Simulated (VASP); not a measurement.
# YSi2Os2 (I4/mmm) in VASP: single point with r2SCAN

Aim: the single point of YSi2Os2 with r2SCAN.

All numbers are computed with VASP 6.6.1; they aren't measurements. Logs are shortened: lines on timing, memory, paths and dates and some standing lists are left out, and cuts for length are marked.

## Step 1: Starting point

It takes space group I4/mmm (No. 139, tetragonal). The conventional cell has a = 4.168 Å, b = 4.168 Å, c = 9.607 Å, α = 90.00°, β = 90.00°, γ = 90.00°. Y (site symmetry 4/mmm) has 8 Os at 3.18 Å and 10 Si at 3.20 to 3.55 Å as nearest neighbours. Si (site symmetry 4mm) is surrounded by 4 Os at 2.38 Å and 1 Si at 2.50 Å. Around Os (site symmetry -4m2) lie 4 Si at 2.38 Å.

The cell was built by a generator and needn't be a form met in nature.

## Step 2: Single point, r2SCAN

The input, POSCAR:

```
YSi2Os2
1.0
    0.0000000000      4.1683867662     -0.0000002088
    4.1683867662      0.0000000000     -0.0000002088
    2.0841931425      2.0841931425     -4.8036349009
Y Si Os
1 2 2
Direct
    0.0000000000      0.0000000000      0.0000000000
    0.3699700560      0.3699700560      0.2600598880
    0.6300299440      0.6300299440      0.7399401120
    0.7500000000      0.2500000000      0.5000000000
    0.2500000000      0.7500000000      0.5000000000
```

The input, INCAR.step1:

```
PREC     = Accurate       # precision mode
ENCUT    = 520            # plane-wave cutoff, eV
ISMEAR   = -1             # smearing method
SIGMA    = 0.1            # smearing width, eV
LREAL    = F              # projectors in reciprocal space
LASPH    = T              # aspherical terms in the spheres
NELM     = 80             # most SCF steps
NBANDS   = 26             # bands
GGA      = PE             # functional
ALGO     = Normal         # electronic algorithm
EDIFF    = 1E-4           # SCF threshold, eV
LWAVE    = T              # write WAVECAR
LCHARG   = F              # write CHGCAR
```

The input, INCAR.step2:

```
PREC     = Accurate       # precision mode
ENCUT    = 520            # plane-wave cutoff, eV
EDIFF    = 1E-6           # SCF threshold, eV
ISMEAR   = -1             # smearing method
SIGMA    = 0.1            # smearing width, eV
LREAL    = F              # projectors in reciprocal space
LASPH    = T              # aspherical terms in the spheres
NELM     = 80             # most SCF steps
ALGO     = Normal         # electronic algorithm
ISIF     = 2              # what is computed and relaxed
LWAVE    = F              # write WAVECAR
LCHARG   = F              # write CHGCAR
METAGGA  = R2SCAN         # meta-GGA
LMIXTAU  = T            
NBANDS   = 26             # bands
ISTART   = 1
```

The input, KPOINTS:

```
Automatic mesh
0
Gamma
  7 7 7
```

Potentials or basis: VASP PAW PBE potentials, release 64 (Y_sv, Si, Os).

On the command line:

```console
$ cat potpaw_PBE.64/Y_sv/POTCAR potpaw_PBE.64/Si/POTCAR potpaw_PBE.64/Os/POTCAR > POTCAR
$ cp INCAR.step1 INCAR
$ mpirun -np 1 vasp_std > vasp.out
$ cp INCAR.step2 INCAR
$ mpirun -np 1 vasp_std > vasp.out
```

OUTCAR:

```text
PREC = Accurate
   ENCUT = 520
   EDIFF = 1E-6
   ISMEAR = -1
   LREAL = F
   LASPH = T
   NELM = 80
   ISIF = 2
   METAGGA = R2SCAN
   ISTART = 1

 ion  position               nearest neighbor table
   1  0.000  0.000  0.000-   4 3.18   5 3.18   4 3.18   5 3.18   4 3.18   5 3.18   4 3.18   5 3.18
                             3 3.20   2 3.20   3 3.20   2 3.20   3 3.20   2 3.20   3 3.20   2 3.20
   2  0.370  0.370  0.260-   5 2.38   4 2.38   4 2.38   5 2.38   3 2.50   1 3.20   1 3.20   1 3.20
                             1 3.20   1 3.55
   3  0.630  0.630  0.740-   5 2.38   4 2.38   4 2.38   5 2.38   2 2.50   1 3.20   1 3.20   1 3.20
                             1 3.20   1 3.55
   4  0.750  0.250  0.500-   2 2.38   3 2.38   3 2.38   2 2.38   5 2.95   5 2.95   5 2.95   5 2.95
                             1 3.18   1 3.18   1 3.18   1 3.18
   5  0.250  0.750  0.500-   2 2.38   3 2.38   3 2.38   2 2.38   4 2.95   4 2.95   4 2.95   4 2.95
                             1 3.18   1 3.18   1 3.18   1 3.18

  LATTYP: Found a body centered tetragonal cell.
 ALAT       =     4.1683867662
 C/A-ratio  =     2.3047931785

  Lattice vectors:

 A1 = (  -2.0841931425,   2.0841936237,   4.8036346921)
 A2 = (   2.0841936237,  -2.0841931425,   4.8036346921)
 A3 = (   2.0841931425,   2.0841931425,  -4.8036349009)

Analysis of symmetry for initial positions (statically):
=====================================================================
 Subroutine PRICEL returns:
 Original cell was already a primitive cell.

 Routine SETGRP: Setting up the symmetry group for a
 body centered tetragonal supercell.

 Subroutine GETGRP returns: Found 16 space group operations
 (whereof 16 operations were pure point group operations)
 out of a pool of 16 trial point group operations.

The static configuration has the point symmetry D_4h.

Analysis of symmetry for dynamics (positions and initial velocities):
=====================================================================
 Subroutine PRICEL returns:
 Original cell was already a primitive cell.

 Routine SETGRP: Setting up the symmetry group for a
 body centered tetragonal supercell.

 Subroutine GETGRP returns: Found 16 space group operations
 (whereof 16 operations were pure point group operations)
 out of a pool of 16 trial point group operations.

The dynamic configuration has the point symmetry D_4h.

 Subroutine INISYM returns: Found 16 space group operations
 (whereof 16 operations are pure point group operations),
 and found     1 'primitive' translations

----------------------------------------------------------------------------------------

                                     Primitive cell

  volume of cell :      83.4653

  direct lattice vectors                    reciprocal lattice vectors
     0.000000000  4.168386766 -0.000000209     0.000000005  0.239900968  0.104087836
     4.168386766  0.000000000 -0.000000209     0.239900968  0.000000005  0.104087836
     2.084193143  2.084193143 -4.803634901    -0.000000010 -0.000000010 -0.208175697

  length of vectors
     4.168386766  4.168386766  5.635834488     0.261508609  0.261508609  0.208175697

  position of ions in fractional coordinates (direct lattice)
     0.000000000  0.000000000  0.000000000
     0.369970056  0.369970056  0.260059888
     0.630029944  0.630029944  0.739940112
     0.750000000  0.250000000  0.500000000
     0.250000000  0.750000000  0.500000000

  ion indices of the primitive-cell ions
   primitive index   ion index
                 1           1
                 2           2
                 3           3
                 4           4
                 5           5

----------------------------------------------------------------------------------------

 KPOINTS: Automatic mesh

Automatic generation of k-mesh.
 Grid dimensions read from file:
 generate k-points for:    7    7    7

 Generating k-lattice:

  Cartesian coordinates                     Fractional coordinates (reciprocal lattice)
     0.000000001  0.034271567  0.014869691     0.142857143  0.000000000 -0.000000000
     0.034271567  0.000000001  0.014869691     0.000000000  0.142857143 -0.000000000
    -0.000000001 -0.000000001 -0.029739385     0.000000000  0.000000000  0.142857143

  Length of vectors
     0.037358373  0.037358373  0.029739385

  Shift w.r.t. Gamma in fractional coordinates (k-lattice)
     0.000000000  0.000000000  0.000000000

 Subroutine IBZKPT returns following result:
 ===========================================

 Found     40 irreducible k-points:

 Following reciprocal coordinates:
            Coordinates               Weight
  0.000000  0.000000  0.000000      1.000000
  0.142857  0.000000  0.000000      8.000000
  0.285714  0.000000  0.000000      8.000000
  0.428571 -0.000000  0.000000      8.000000
  0.142857  0.142857  0.000000      8.000000
  0.285714  0.142857  0.000000     16.000000
[... 16 lines left out ...]
  0.285714  0.285714  0.142857      8.000000
  0.428571  0.285714  0.142857     16.000000
 [... further k-points ...]
   k-points           NKPTS =     40   k-points in BZ     NKDIM =     40   number of bands    NBANDS=     26
   number of dos      NEDOS =    301   number of ions     NIONS =      5
   total plane-waves  NPLWV =  43008
   dimension x,y,z NGX =    32 NGY =   32 NGZ =   42
   dimension x,y,z NGXF=    64 NGYF=   64 NGZF=   84
   ions per type =               1   2   2
   NGX,Y,Z   is equivalent  to a cutoff of  12.76, 12.76, 12.39 a.u.
   NGXF,Y,Z  is equivalent  to a cutoff of  25.52, 25.52, 24.78 a.u.
 SYSTEM =  unknown system
   PREC   = accura    normal or accurate (medium, high low for compatibility)
   ISTART =      1    job   : 0-new  1-cont  2-samecut
   ICHARG =      0    charge: 1-file 2-atom 10-const
   ISPIN  =      1    spin polarized calculation?
   LNONCOLLINEAR =      F non collinear calculations
   LSORBIT =      F    spin-orbit coupling
   LASPH  =      T    aspherical Exc in radial PAW
   ENCUT  =  520.0 eV  38.22 Ry    6.18 a.u.   7.75  7.75 10.48*2*pi/ulx,y,z
   NELM   =     80;   NELMIN=  2; NELMDL=  0     # of ELM steps
   EDIFF  = 0.1E-05   stopping-criterion for ELM
   LREAL  =      F    real-space projection
   EDIFFG = 0.1E-04   stopping-criterion for IOM
   NSW    =      0    number of steps for IOM
   IBRION =     -1    ionic relax: 0-MD 1-quasi-New 2-CG
   NFREE  =      0    steps in history (QN), initial steepest desc. (CG)
   ISIF   =      2    stress and relaxation
   ISYM   =      2    0-nonsym 1-usesym 2-fastsym
   POTIM  = 0.5000    time-step for ionic-motion
   TEBEG  =    0.0;   TEEND  =   0.0 temperature during run
   PSTRESS=    0.0 pullay stress
   NELECT =      35.0000    total number of electrons
   NUPDOWN=      -1.0000    fix difference up-down
   EMIN   =  10.00;   EMAX   =-10.00  energy-range for DOS
   EFERMI =   0.00;   METHOD = LEGACY
   ISMEAR =    -1;   SIGMA  =   0.10  broadening in eV -4-tet -1-fermi 0-gaus
   EFERMI_NEDOS =   21; number of points for ismear=-14 and -15
   IALGO  =     38    algorithm
   IMIX   =      4    mixing-type and parameters
     AMIX     =   0.40;   BMIX     =  1.00
     AMIX_MAG =   1.60;   BMIX_MAG =  1.00
  volume/ion in A,a.u.               =      16.69       112.65
  Fermi-wavevector in a.u.,A,eV,Ry     =   1.225356  2.315587 20.429102  1.501497
  Thomas-Fermi vector in A             =   2.360397
   LORBIT       =      0    0 simple, 1 ext, 2 COOP (PROOUT), +10 PAW based schemes
   METAGGA = R2SCAN    functional components
   LHFCALC =     F    Hartree Fock is set to
   AEXX    =    0.0000 exact exchange contribution
   IVDW    =     0    specifies the selected vdW correction
   LEPSILON=     F    determine dielectric tensor
   LRPA    =     F    only Hartree local field effects (RPA)
 non-spin polarized calculation
  energy-cutoff  :      520.00
  volume of cell :       83.47
 maximum number of plane-waves:      2268
   NGX = 15   NGY = 15   NGZ = 21

 number of electron      35.0000001 magnetization

 Free energy of the ion-electron system (eV)
  ---------------------------------------------------
  ext. energy  EPLUGINS =         0.00000000
  ---------------------------------------------------
  free energy    TOTEN  =      -147.89127267 eV

  energy without entropy =     -147.80974251  energy(sigma->0) =     -147.85050759

 E-fermi :   7.3098     XC(G=0): -12.6165

 val. band max:        7.2665874818   @ k =  -0.1429   0.0000   0.2857
 cond. band min:       7.3129669458   @ k =   0.1429   0.1429   0.0000
 fundamental gap:      0.0463794640
 Fermi energy:         7.3098233092

 k-point     1 :       0.0000    0.0000    0.0000
  band No.  band energies     occupation
      1     -36.6084      2.00000
      2     -15.9782      2.00000
      3     -15.9782      2.00000
      4     -15.8944      2.00000
      5      -4.4566      2.00000
      6      -0.9550      2.00000
[... 18 lines left out ...]
     25      12.7283      0.00000
     26      12.9237      0.00000

 k-point     2 :       0.1429    0.0000    0.0000
  band No.  band energies     occupation
      1     -36.6077      2.00000
      2     -15.9952      2.00000
      3     -15.9761      2.00000
      4     -15.8946      2.00000
      5      -4.2147      2.00000
      6      -0.9521      2.00000
[... 18 lines left out ...]
     25      12.8279      0.00000
     26      13.3858      0.00000

 k-point     3 :       0.2857    0.0000    0.0000
  band No.  band energies     occupation
      1     -36.6060      2.00000
      2     -16.0326      2.00000
      3     -15.9713      2.00000
      4     -15.8949      2.00000
      5      -3.5618      2.00000
      6      -1.0238      2.00000
[... 572 lines left out ...]
 k-point    23 :       0.2857    0.2857    0.1429
  band No.  band energies     occupation
      1     -36.6039      2.00000
      2     -16.0278      2.00000
      3     -16.0184      2.00000
      4     -15.8899      2.00000
      5      -3.0027      2.00000
      6      -0.6760      2.00000
[... 18 lines left out ...]
     25      12.9764      0.00000
     26      13.1337      0.00000

 k-point    24 :       0.4286    0.2857    0.1429
  band No.  band energies     occupation
      1     -36.6027      2.00000
      2     -16.0512      2.00000
      3     -16.0174      2.00000
      4     -15.8887      2.00000
      5      -2.4992      2.00000
      6      -0.7729      2.00000
[... 18 lines left out ...]
     25      13.1992      0.00000
     26      13.4375      0.00000

 [... further k-points ...]
[... 5 lines left out ...]
  --------------------------------------------------------------------------------------
  -------------------------------------------------------------------------------------
  Total        0.4051731      0.4051731      0.0769388      0.0000000     -0.0000000     -0.0000000
  in kB        7.7775921      7.7775921      1.4768958      0.0000000     -0.0000003     -0.0000003
  external PRESSURE =       5.6773600 kB  Pullay stress =       0.0000000 kB

 VOLUME and BASIS-vectors are now :
 -----------------------------------------------------------------------------
  energy-cutoff  :      520.00
  volume of cell :       83.47
      direct lattice vectors                 reciprocal lattice vectors
     0.000000000  4.168386766 -0.000000209     0.000000005  0.239900968  0.104087836
     4.168386766  0.000000000 -0.000000209     0.239900968  0.000000005  0.104087836
     2.084193143  2.084193143 -4.803634901    -0.000000010 -0.000000010 -0.208175697

 POSITION                                       TOTAL-FORCE (eV/Angst)
 -----------------------------------------------------------------------------------
      0.00000      0.00000      0.00000        -0.000000      0.000000      0.000000
      2.08419      2.08419     -1.24923         0.000000      0.000000      0.088810
      4.16839      4.16839     -3.55440        -0.000000     -0.000000     -0.088810
      2.08419      4.16839     -2.40182        -0.000000      0.000000      0.000000
      4.16839      2.08419     -2.40182         0.000000     -0.000000     -0.000000
 -----------------------------------------------------------------------------------
    total drift:                               -0.000000     -0.000000     -0.000000

  FREE ENERGIE OF THE ION-ELECTRON SYSTEM (eV)
  ---------------------------------------------------
  free  energy   TOTEN  =      -147.8912726738 eV

  energy  without entropy=     -147.8097425079  energy(sigma->0) =     -147.85050759
```

Run time: 2.1 min. Hardware: 1 thread of Intel Xeon 6975P-C (Granite Rapids), shared host; peak memory 0.27 GiB.

What came out:

| Item | Value |
| --- | --- |
| Free energy | -147.8913 eV |
| Pressure | 0.6 GPa |
| Largest force | 0.089 eV/Å |
| Band gap on the k mesh | none (metal or under the smearing width) |

Forces on the atoms (eV/Å):
```
Y    0.000  0.000  0.000
Si   0.000  0.000  0.089
Si   0.000  0.000 -0.089
Os   0.000  0.000  0.000
Os   0.000  0.000  0.000
```

Stress tensor (GPa, compression positive):
```
0.78 0.00 0.00
0.00 0.78 0.00
0.00 0.00 0.15
```

Caveat: the PAW data sets were made with another functional, which shifts forces and pressure a little.
